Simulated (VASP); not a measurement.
These are PW91 GGA, VASP's PBE PAW potentials (set 64) (plane waves; VASP) values and carry that method's errors.

The input files of a VASP run:

**INCAR**
```
# general
SYSTEM  = Mg3Sb2
PREC    = Accurate
ENCUT   = 520
LREAL   = .FALSE.   # projection in real space or not
LASPH   = .TRUE.
ICHARG  = 11   # fixed density

# electronic loop
EDIFF   = 1E-7   # SCF stop (eV)
NELM    = 100
ALGO    = Normal   # blocked Davidson
LMAXMIX = 4   # l cut-off of mixed one-centre charges

# smearing
ISMEAR  = 0
SIGMA   = 0.05

# functional
GGA     = 91   # PW91

# output
LWAVE   = .FALSE.
LCHARG  = .FALSE.
LORBIT  = 11
```

### POSCAR
```
Mg3Sb2
4.6012210
  0.4999999844  -0.8660254121   0.0000000000
  0.4999999844   0.8660254121   0.0000000000
  0.0000000000   0.0000000000   1.5789965163
Mg Sb
3 2
direct
  0.0000000000   1.0000000000   1.0000000000
  0.3333330000   0.6666670000   0.6334185889
  0.6666670000   0.3333330000   0.3665814111
  0.3333330000   0.6666670000   0.2265564142
  0.6666670000   0.3333330000   0.7734435858
```

KPOINTS:
```
k-points along high-symmetry lines
10
Line-mode
Reciprocal
  0.000000   0.000000   0.000000 ! GAMMA
  0.500000  -0.000000   0.000000 ! M

  0.500000  -0.000000   0.000000 ! M
  0.333333   0.333333   0.000000 ! K

  0.333333   0.333333   0.000000 ! K
  0.000000   0.000000   0.000000 ! GAMMA

  0.000000   0.000000   0.000000 ! GAMMA
  0.000000   0.000000   0.500000 ! A

  0.000000   0.000000   0.500000 ! A
  0.500000  -0.000000   0.500000 ! L

  0.500000  -0.000000   0.500000 ! L
  0.333333   0.333333   0.500000 ! H

  0.333333   0.333333   0.500000 ! H
  0.000000   0.000000   0.500000 ! A

  0.500000  -0.000000   0.500000 ! L
  0.500000  -0.000000   0.000000 ! M

  0.333333   0.333333   0.500000 ! H
  0.333333   0.333333   0.000000 ! K
```

POTCAR, in this order: Mg Sb (PBE.64 set). Program: vasp_std. Read from the step before: CHGCAR.

What VASP printed:

**OSZICAR**
```
       N       E                     dE             d eps       ncg     rms          rms(c)
DAV:   1     0.469815418806E+02    0.46982E+02   -0.51983E+03  2160   0.100E+03
DAV:   2    -0.972035757456E+01   -0.56702E+02   -0.52635E+02  2624   0.136E+02
DAV:   3    -0.136532659711E+02   -0.39329E+01   -0.35856E+01  2824   0.353E+01
DAV:   4    -0.137481598595E+02   -0.94894E-01   -0.94438E-01  2544   0.533E+00
DAV:   5    -0.137494699839E+02   -0.13101E-02   -0.13100E-02  2596   0.809E-01
DAV:   6    -0.137495030435E+02   -0.33060E-04   -0.33058E-04  2548   0.119E-01
DAV:   7    -0.137495042136E+02   -0.11700E-05   -0.11702E-05  2620   0.217E-02
DAV:   8    -0.137495042590E+02   -0.45376E-07   -0.45202E-07  2464   0.385E-03
   1 F= -.13749504E+02 E0= -.13749498E+02  d E =-.117329E-04
```

### OUTCAR
```
 val. band max:        4.3216104718   @ k =   0.0000   0.0000   0.0000

 cond. band min:       4.5352680366   @ k =   0.5000   0.0000   0.3333



 k-point     1 :       0.0000    0.0000    0.0000
  band No.  band energies     occupation
      1      -5.9034      2.00000
      2      -4.6889      2.00000
      3      -0.5256      2.00000
      4       3.2169      2.00000
      5       3.2169      2.00000
      6       3.9073      2.00000
      7       3.9073      2.00000
      8       4.3216      1.99854
      9       5.3498      0.00000
     10       5.5008      0.00000
     11       7.3406      0.00000
     12       7.3406      0.00000

 k-point     2 :       0.0556    0.0000    0.0000
  band No.  band energies     occupation
      1      -5.8825      2.00000
      2      -4.6764      2.00000
      3      -0.4992      2.00000
      4       2.9789      2.00000
      5       3.1486      2.00000
      6       3.6571      2.00000
      7       3.9148      2.00000
      8       4.2941      1.99993
      9       5.6130      0.00000
     10       5.7093      0.00000
     11       7.1576      0.00000
     12       7.3888      0.00000

 k-point     3 :       0.1111    0.0000    0.0000
  band No.  band energies     occupation
      1      -5.8203      2.00000
      2      -4.6406      2.00000
      3      -0.4206      2.00000
      4       2.4515      2.00000
      5       2.9830      2.00000
      6       3.1638      2.00000
      7       3.9085      2.00000
      8       4.2067      2.00000
      9       6.0597      0.00000
     10       6.0800      0.00000
     11       6.9399      0.00000
     12       7.5249      0.00000

 k-point     4 :       0.1667    0.0000    0.0000
  band No.  band energies     occupation
      1      -5.7192      2.00000
      2      -4.5859      2.00000
      3      -0.2910      2.00000
      4       1.8500      2.00000
      5       2.6278      2.00000
      6       2.7796      2.00000
      7       3.8591      2.00000
...
```

The density is held fixed in this step, so its total energy and stress have no physical meaning. Unless said otherwise, spin-orbit coupling is left out, though it shifts the bands of the heavy elements here.

The compound is Mg3Sb2 in the a-la2o3 structure. It was relaxed first.
